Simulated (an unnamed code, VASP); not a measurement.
# Cross-check of H26C12S3O7 between VASP and the unnamed code, part 2 of 2

Wanted: the spread between two codes on one cell, functional and k mesh. Of the first pair: The structure shown is the start of the unnamed-code relaxation below; VASP solves that cell, so the two are compared at the walk's first step.

VASP 6.6.1 and the unnamed code.

So far. Step 3 (VASP: single point, PBE with D3(BJ), start cell, pair 1): The run ends at a pressure of 3.52 GPa, with forces up to 5.7 eV/Å.

## (4) Side by side

Known differences besides the potentials themselves: fixed occupations in the unnamed code, narrow Gaussian smearing in VASP; the cutoff is 420 eV in the unnamed code and 520 eV in VASP (PREC = Accurate, projectors in real space). Total energies have different zeros and are not compared.

Forces on 10 of the 192 atoms, those with the largest forces and the largest differences (eV/Å; atoms numbered as in POSCAR):

```csv
atom,"unnamed code x, y, z","VASP x, y, z"
O6,"1.917, 0.321, 0.163","1.556, 0.279, 0.186"
O14,"1.793, 1.712, -1.565","1.540, 1.454, -1.334"
O19,"1.469, 1.707, 0.989","1.227, 1.423, 0.837"
C44,"-2.540, 3.369, -0.142","-2.494, 3.391, -0.135"
C57,"-3.514, -3.924, 0.131","-3.457, -3.942, 0.136"
C69,"1.704, -1.704, -5.230","1.721, -1.679, -5.195"
C85,"-0.544, 3.501, -1.890","-0.509, 3.473, -1.881"
H95,"2.587, -3.054, 1.150","2.591, -3.047, 1.149"
H122,"2.038, 3.291, -1.135","2.040, 3.284, -1.130"
H145,"-1.788, 0.213, 3.350","-1.784, 0.217, 3.348"
```

The forces differ by 72 meV/Å r.m.s., which is 6.3 % of the r.m.s. force of 1.152 eV/Å (both taken over all components).

## (5) the unnamed code: relaxation, PBE with D3(BJ)

This run makes the geometry at which the two programs are then compared.

The structure compared here is the end of the unnamed-code relaxation.

This is the run of step 2 again, met here at its other cell.

## (6) VASP: single point, PBE with D3(BJ), relaxed atoms in a fixed cell, pair 2

The same cell, functional and mesh now go to VASP, with its own data sets.

File INCAR:

```
SYSTEM = H26C12S3O7
PREC = Accurate
ENCUT = 520
EDIFF = 1E-06
NELM = 120
ISMEAR = 0
SIGMA = 0.01
LREAL = Auto
ALGO = Normal
GGA = PE
IVDW = 12
NBANDS = 402
LORBIT = 11
LWAVE = .FALSE.
LCHARG = .FALSE.
ISIF = 2
LASPH = .TRUE.
GGA_COMPAT = .FALSE.
EFERMI = MIDGAP
```

File POSCAR:

```
H26C12S3O7
1.0
   13.1485600000      0.0000000000      0.0000000000
    0.0000000000     13.1485600000      0.0000000000
    0.0000000000      0.0000000000     13.1485600000
O S C H
28 12 48 104
Direct
    0.3800000000      0.2005900000      0.0279700000
    0.5262100000      0.1561900000      0.9140900000
    0.5439100000      0.7078400000      0.0693700000
    0.5921100000      0.7355800000      0.2516800000
    0.6338800000      0.7113300000      0.5964800000
    0.7907700000      0.8109000000      0.5533300000
    0.2596200000      0.5792300000      0.5382700000
    0.3566300000      0.7384600000      0.5769700000
    0.3946400000      0.3147100000      0.5916700000
    0.4885200000      0.2199500000      0.4552800000
    0.9038900000      0.4060200000      0.3526800000
    0.9848000000      0.5760200000      0.3231800000
    0.9398000000      0.1100700000      0.9792000000
    0.0743400000      0.0278900000      0.8722000000
    0.2525100000      0.9317100000      0.3420200000
    0.1605000000      0.8766300000      0.1847000000
    0.7019300000      0.9676400000      0.0175000000
    0.7739600000      0.9863800000      0.1919900000
    0.2211000000      0.4838100000      0.0727900000
    0.1634300000      0.4479600000      0.8942200000
    0.8587700000      0.1082400000      0.5816100000
    0.0294200000      0.1872100000      0.5471500000
    0.7310300000      0.3668400000      0.9659300000
    0.8267600000      0.4744600000      0.8406400000
    0.2655100000      0.9306400000      0.5588600000
    0.5484000000      0.8604300000      0.9087900000
    0.1106100000      0.8877800000      0.7004600000
    0.5747100000      0.5894800000      0.4186400000
    0.4159700000      0.1594300000      0.9308200000
    0.6157600000      0.6895300000      0.1526400000
[... 156 atom lines left out ...]
    0.5423600000      0.8043800000      0.9573000000
    0.5986500000      0.9049800000      0.9410500000
    0.1590200000      0.9127200000      0.6488300000
    0.1055200000      0.9418900000      0.7510700000
    0.5922400000      0.6239800000      0.4822700000
    0.5752000000      0.6443900000      0.3684700000
```

File KPOINTS:

```
Automatic mesh
0
Gamma
1 1 1
0 0 0
```

PAW data sets: O, S, C and H (PBE family, release 64).

The run is started by

```
$ export OMP_NUM_THREADS=3
$ mpirun -np 1 vasp_gam
```

Numbers of over 12 decimals in the logs are rounded to 6 here.

Output:

```text
[... set-up lines as in an earlier step ...]
 entering main loop
       N       E                     dE             d eps       ncg     rms          rms(c)
DAV:   1     0.417556615588E+04    0.41756E+04   -0.27501E+05   820   0.122E+03
DAV:   2    -0.659090025118E+03   -0.48347E+04   -0.46034E+04  1016   0.289E+02
DAV:   3    -0.115890497345E+04   -0.49981E+03   -0.49559E+03  1008   0.965E+01
DAV:   4    -0.117110399234E+04   -0.12199E+02   -0.12141E+02  1032   0.168E+01
[...]
DAV:  18    -0.105621527620E+04    0.80379E-05   -0.28572E-05  1016   0.111E-02    0.913E-03
DAV:  19    -0.105621527203E+04    0.41629E-05   -0.41476E-06   952   0.729E-03    0.453E-03
DAV:  20    -0.105621527121E+04    0.82377E-06   -0.40122E-06   992   0.424E-03
   1 F= -.10664804E+04 E0= -.10664804E+04  d E =0.000000E+00
```

Hardware: 1 × NVIDIA H100 80GB HBM3 (shared with other runs) with 1 MPI rank × 3 threads of AMD EPYC 7R13 (Zen 3), shared host.

From OUTCAR (step 6):

```text
  FREE ENERGIE OF THE ION-ELECTRON SYSTEM (eV)
  ---------------------------------------------------
  free  energy   TOTEN  =     -1066.4804329239 eV

  energy  without entropy=    -1066.4804329239  energy(sigma->0) =    -1066.48043292
```

The run ends at a pressure of -0.76 GPa, with forces up to 0.22 eV/Å.

## (7) Differences

Both answers:

```csv
quantity,unnamed code,VASP,difference
gap on the k mesh (eV),5.456,5.446,+0.010
```

Forces on 7 of the 192 atoms, those with the largest forces and the largest differences (eV/Å; atoms numbered as in POSCAR):

```csv
atom,"unnamed code x, y, z","VASP x, y, z"
O2,"-0.009, 0.004, 0.004","-0.205, 0.016, 0.037"
O6,"-0.008, 0.000, 0.000","-0.207, -0.008, 0.040"
O10,"-0.003, -0.002, -0.010","-0.169, 0.108, 0.050"
O13,"0.003, 0.011, -0.006","0.073, -0.152, -0.112"
O16,"-0.004, -0.010, 0.004","0.120, -0.053, 0.165"
O22,"0.000, -0.003, -0.001","-0.151, -0.123, -0.057"
O24,"-0.012, -0.005, 0.001","-0.140, -0.157, 0.044"
```

The forces differ by 51 meV/Å r.m.s., where the r.m.s. force is 0.007 eV/Å in the unnamed code and 0.051 eV/Å in VASP: the atoms lie near their places of rest in the unnamed code, so a percentage would say little (all taken over all components). A gap on the mesh is an upper bound, since the band edges may lie between its points.

## (8) Results

* r.m.s. force difference (single point, PBE with D3(BJ), start cell, pair 1): 6.3 % of the r.m.s. force
* r.m.s. force difference (single point, PBE with D3(BJ), relaxed atoms in a fixed cell, pair 2): 51 meV/Å

**Reading.** The r.m.s. force difference is 51 meV/Å (single point, PBE with D3(BJ), relaxed atoms in a fixed cell, pair 2), beyond the 12 meV/Å picked in this series as the mark of a large difference. What causes the difference of the single point, PBE with D3(BJ), start cell, pair 1 pair stays open here. What causes the difference of the single point, PBE with D3(BJ), relaxed atoms in a fixed cell, pair 2 pair stays open here. Such differences can come from data sets, numerical settings and the points named under the comparisons, not from the functional's error against experiment.

[Lines on the potential files, build, host, timing and source positions are cut from VASP's logs without a mark.]

[Logs are printed without paths, hosts, clocks, repeated set-up lines and the standing remarks that a program may print on its own settings, such as how far it seeks lower states.]

[Hosts, paths, dates, database ids (printed as entryN), source tags and the programs' standing remarks are cut or masked in the printed files.]

[VASP runs that did not converge can be left out without a line of their own.]
